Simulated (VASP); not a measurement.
Here is the system:

```xyz
1
Lattice="0.0000 1.9361 1.9361 1.9361 0.0000 1.9361 1.9361 1.9361 0.0000" Properties=species:S:1:pos:R:3 pbc="T T T"
Ir     0.0000     0.0000     0.0000
```

Level of theory: PBE GGA, VASP's PBE PAW potentials (set 64) (plane waves; VASP 6.6.1). Settings: 480 eV cut-off, 16×16×16 Γ-centred mesh, first-order Methfessel-Paxton smearing of 0.10 eV, potentials Ir.

Each row applies one change to this cell, which was relaxed at other settings and keeps the small stress of the first row; at a fixed cut-off the stress holds a Pulay part, so it need not integrate to ΔE exactly. Stress is in GPa, positive when the cell is compressed.

| change | ΔE (meV/atom) | σxx | σyy | σzz | largest shear component, with its sign (GPa) | largest force (eV/Å) |
|---|---|---|---|---|---|---|
| none | 0.0 | 0.25 | 0.25 | 0.25 | 0.00 | 0.000 |
| biaxial strain of +3.0 % in the yz plane | 58.2 | -11.67 | -20.21 | -20.21 | 0.00 | 0.000 |
| biaxial strain of +1.5 % in the xz plane | 14.8 | -10.95 | -6.20 | -10.95 | 0.00 | 0.000 |
| biaxial strain of +3.0 % in the xy plane | 58.2 | -20.21 | -20.21 | -11.67 | 0.00 | 0.000 |
| isotropic strain of +2.0 % | 50.6 | -17.60 | -17.60 | -17.60 | 0.00 | 0.000 |
| isotropic strain of -4.0 % | 274.3 | 58.87 | 58.87 | 58.87 | 0.00 | 0.000 |
| isotropic strain of -3.0 % | 148.7 | 40.68 | 40.68 | 40.68 | 0.00 | 0.000 |
| biaxial strain of -4.0 % in the xy plane | 137.7 | 41.84 | 41.84 | 24.06 | 0.00 | 0.000 |

Failed runs are left out, and for metals the shear rows, which the mesh's noise covers.

The compound is Ir in the fcc structure.
